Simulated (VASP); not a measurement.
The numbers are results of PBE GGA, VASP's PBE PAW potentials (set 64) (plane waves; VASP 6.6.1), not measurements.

VASP ran on this input.

POSCAR:
```
MnSb
1
    2.0604710000    -3.6100190000     0.0000000000
    2.0604710000     3.6100190000     0.0000000000
    0.0000000000     0.0000000000     5.9004630000
Mn Sb
2 2
Direct
  0.0000000000   0.0000000000   0.5000000000
  0.0000000000   0.0000000000   0.0000000000
  0.3333330000   0.6666670000   0.2500000000
  0.6769530000   0.3436190000   0.7500000000
```

### INCAR
```
EDIFF  =  1E-6   ! SCF stop (eV)
ALGO  =  Normal   ! blocked Davidson
ENCUT  =  400   ! plane-wave cut-off (eV)
LASPH  =  T
ISIF  =  2
NELM  =  100
LREAL  =  F   ! projection in real space or not
LMAXMIX  =  4   ! l cut-off of mixed one-centre charges
MAGMOM  =  2*5.6 2*0.0
ISPIN  =  2
LWAVE  =  F
ISMEAR  =  1   ! Methfessel-Paxton
PREC  =  Accurate
GGA  =  PE
SYSTEM  =  MnSb
LCHARG  =  F
LORBIT  =  10
SIGMA  =  0.1
```

**KPOINTS**
```
Automatic mesh
0
Gamma
8 8 5
0 0 0
```

POTCAR, in this order: Mn_pv Sb (PBE.64 set). Program: vasp_std.

Output

OSZICAR:
```
       N       E                     dE             d eps       ncg     rms          rms(c)
DAV:   1     0.269272096359E+03    0.26927E+03   -0.16841E+04 13176   0.105E+03
DAV:   2    -0.126169578801E+02   -0.28189E+03   -0.27106E+03 11964   0.319E+02
DAV:   3    -0.266967986483E+02   -0.14080E+02   -0.13768E+02 13120   0.799E+01
DAV:   4    -0.269642723123E+02   -0.26747E+00   -0.26700E+00 12652   0.109E+01
DAV:   5    -0.269699886472E+02   -0.57163E-02   -0.57162E-02 12560   0.182E+00    0.200E+01
DAV:   6    -0.275988310325E+02   -0.62884E+00   -0.18393E+01 12140   0.431E+01    0.161E+01
DAV:   7    -0.262407589240E+02    0.13581E+01   -0.97305E+00 12120   0.342E+01    0.685E+00
DAV:   8    -0.262472085020E+02   -0.64496E-02   -0.80046E-01 12200   0.667E+00    0.254E+00
DAV:   9    -0.262558383980E+02   -0.86299E-02   -0.13938E-01 12288   0.254E+00    0.158E+00
DAV:  10    -0.262540000625E+02    0.18383E-02   -0.15514E-02 12688   0.804E-01    0.744E-01
DAV:  11    -0.262563448406E+02   -0.23448E-02   -0.40487E-03 11928   0.415E-01    0.248E-01
DAV:  12    -0.262565886280E+02   -0.24379E-03   -0.11239E-03 12536   0.260E-01    0.819E-02
DAV:  13    -0.262565831361E+02    0.54918E-05   -0.12195E-04 12604   0.728E-02    0.269E-02
DAV:  14    -0.262565909861E+02   -0.78500E-05   -0.14085E-05 12016   0.304E-02    0.152E-02
DAV:  15    -0.262565915339E+02   -0.54779E-06   -0.32514E-06 11292   0.140E-02
   1 F= -.26256592E+02 E0= -.26256276E+02  d E =-.947695E-03  mag=     6.9534
```

OUTCAR:
```
------------------------ aborting loop because EDIFF is reached ----------------------------------------
  FORCE on cell =-STRESS in cart. coord.  units (eV):
  Direction    XX          YY          ZZ          XY          YZ          ZX
  --------------------------------------------------------------------------------------
  Total       -1.4692171     -1.9142209     -2.8565619      0.1616955      0.0000000      0.0000000
  in kB      -26.8166476    -34.9390059    -52.1389337      2.9513215      0.0000000      0.0000000
  external PRESSURE =     -37.9648624 kB  Pullay stress =       0.0000000 kB
  volume of cell :       87.78
      direct lattice vectors                 reciprocal lattice vectors
     2.060471000 -3.610019000  0.000000000     0.242662964 -0.138503426  0.000000000
     2.060471000  3.610019000  0.000000000     0.242662964  0.138503426  0.000000000
     0.000000000  0.000000000  5.900463000     0.000000000  0.000000000  0.169478226
 POSITION                                       TOTAL-FORCE (eV/Angst)
 -----------------------------------------------------------------------------------
      0.00000      0.00000      2.95023         0.108393      0.004660     -0.005576
      0.00000      0.00000      0.00000         0.108393      0.004660      0.005576
      2.06047      1.20334      1.47512         0.005653      0.043122      0.000000
      2.10286     -1.20334      4.42535        -0.222440     -0.052443      0.000000
 -----------------------------------------------------------------------------------
    total drift:                               -0.000031      0.000056      0.000000
  FREE ENERGIE OF THE ION-ELECTRON SYSTEM (eV)
  ---------------------------------------------------
  free  energy   TOTEN  =       -26.2565915339 eV

  energy  without entropy=      -26.2556438391  energy(sigma->0) =      -26.25627564

 total charge

# of ion       s       p       d       tot
------------------------------------------
    1        0.270   6.202   5.017  11.488
    2        0.270   6.202   5.017  11.488
    3        1.146   1.260   0.038   2.444
    4        1.146   1.260   0.038   2.445
--------------------------------------------------
tot          2.833  14.924  10.109  27.866

 magnetization (x)

# of ion       s       p       d       tot
------------------------------------------
    1        0.040   0.027   3.438   3.505
    2        0.040   0.027   3.438   3.505
    3        0.016  -0.145   0.006  -0.123
    4        0.016  -0.145   0.006  -0.123
--------------------------------------------------
tot          0.112  -0.237   6.887   6.762
```
(Selected blocks of OUTCAR.)

OUTCAR:
```
 val. band max:        7.4390495233   @ k =   0.5000   0.5000   0.4000

 cond. band min:       7.4400638663   @ k =   0.0000   0.5000  -0.4000


 Fermi energy:         7.4399936677

 spin component 1

 k-point     1 :       0.0000    0.0000    0.0000
  band No.  band energies     occupation
      1     -42.5721      1.00000
      2     -42.5660      1.00000
      3     -42.5629      1.00000
      4     -42.5566      1.00000
      5     -42.3697      1.00000
      6     -42.3065      1.00000
      7      -3.9578      1.00000
      8      -1.1587      1.00000
      9       1.8717      1.00000
     10       3.6275      1.00000
     11       3.6570      1.00000
     12       4.2056      1.00000
     13       4.5096      1.00000
     14       4.5262      1.00000
     15       4.7693      1.00000
     16       4.7887      1.00000
     17       5.4466      1.00000
     18       5.4510      1.00000
     19       6.7025      1.00000
     20       7.9402     -0.00000
     21       8.0971     -0.00000
     22       9.6527      0.00000
     23       9.7535      0.00000
     24       9.9130      0.00000
     25      10.5571      0.00000
     26      11.6542      0.00000
     27      12.9642      0.00000
     28      13.1865      0.00000

 k-point     2 :       0.1250    0.0000    0.0000
  band No.  band energies     occupation
      1     -42.5721      1.00000
      2     -42.5660      1.00000
      3     -42.5629      1.00000
      4     -42.5569      1.00000
      5     -42.3694      1.00000
      6     -42.3065      1.00000
      7      -3.7931      1.00000
      8      -1.1462      1.00000
      9       2.0649      1.00000
     10       3.6564      1.00000
     11       3.6726      1.00000
     12       4.1645      1.00000
     13       4.4391      1.00000
     14       4.4738      1.00000
     15       4.6932      1.00000
     16       4.8156      1.00000
     17       5.4195      1.00000
     18       5.4454      1.00000
...
```

The moments were started parallel, and other spin orders were not tried in this run. Unless said otherwise, spin-orbit coupling is left out, though it shifts the bands of the heavy elements here.

The compound is MnSb in the NiAs type structure. The cell was not relaxed at this level, atoms are displaced from their ideal sites. The run is one of a series of settings (MAGMOM = 5.6 5.6 0.0 0.0 against the base run), some of them coarse on purpose.
